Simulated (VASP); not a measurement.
Data:

```
CELL_PARAMETERS angstrom
      1.60500    -2.77994     0.00000
      1.60500     2.77994     0.00000
      0.00000     0.00000     5.21000
ATOMIC_POSITIONS crystal
  Mg 0.33333 0.66667 0.25000
  Mg 0.66667 0.33333 0.75000
```

Computed with TPSS meta-GGA, VASP's PBE PAW potentials (set 64) (plane waves; VASP). Run with 520 eV cut-off, 12×12×7 Γ-centred mesh, first-order Methfessel-Paxton smearing of 0.10 eV, potentials Mg.

Energy and stress use the plane-wave basis of the starting cell.

The ions, cell shape and volume are relaxed. What does this cell relax into?

```
CELL_PARAMETERS angstrom
      1.60136    -2.77364     0.00000
      1.60136     2.77364     0.00000
      0.00000     0.00000     5.11574
ATOMIC_POSITIONS crystal
  Mg 0.33333 0.66667 0.25000
  Mg 0.66667 0.33333 0.75000
```
Space group P6_3/mmc (194), at a tolerance of 0.03 Å.

How do energy and volume change from the first to the last step?

The energy (σ→0) changes by -2.5 meV/atom and the volume by -2.3 %, in 6 ionic steps.

The compound is Mg in the hcp structure. This run relaxes it. Symmetry was kept, so distortions that lower it aren't found.
